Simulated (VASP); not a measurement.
These are LDA (Ceperley-Alder, Perdew-Zunger), VASP's LDA PAW potentials (set 64) (plane waves; VASP) values.

VASP input:

### KPOINTS
```
Automatic
0
G
8 8 8
```

**INCAR**
```
# general
SYSTEM =TaAs
PREC   =Accurate
ENCUT  =300   # plane-wave cut-off (eV)
LREAL  =.FALSE.
LASPH  =.TRUE.

# electronic loop
EDIFF  =1E-6   # SCF stop (eV)
NELM   =100   # most electronic steps
ALGO   =Normal   # blocked Davidson
LMAXMIX=6

# smearing
ISMEAR =-1   # Fermi-Dirac
SIGMA  =0.136   # width (eV)

# ions
ISIF   =2   # forces and stress, cell fixed

# output
LWAVE  =.FALSE.
LCHARG =.FALSE.
```

### POSCAR
```
TaAs
1
   -1.7436820000     1.7436820000     5.9424630000
    1.7436820000    -1.7436820000     5.9424630000
    1.7436820000     1.7436820000    -5.9424630000
Ta As
2 2
Direct
  0.4999700000   0.9999700000   0.5000000000
  0.7499700000   0.7499700000   0.0000000000
  0.0826300000   0.5826300000   0.5000000000
  0.3326300000   0.3326300000   0.0000000000
```

POTCAR, in this order: Ta_pv As (LDA.64 set). Program: vasp_std.

Problem. What will the output report for the number of irreducible k-points (NKPTS), largest plane-wave count, number of space-group operations, FFT grid (NGX, NGY, NGZ)?

Solution. 
```
Property                                      Result
--------------------------------------  ------------
number of irreducible k-points (NKPTS)            59
largest plane-wave count                         872
number of space-group operations                   8
FFT grid (NGX, NGY, NGZ)                36 × 36 × 36
```

The structure comes from a computed database's TaAs entry; how it stands against other phases isn't given here. The cell was not relaxed at this level. The k-mesh is coarse (spacing up to 0.32 per Å, 2π included), so energies from this run may not be converged in it; the counts above follow from the input and carry no such error. The run is one of a series of settings (GGA removed, POTCAR Ta_pv As (LDA.64 set) against the base run), some of them coarse on purpose.
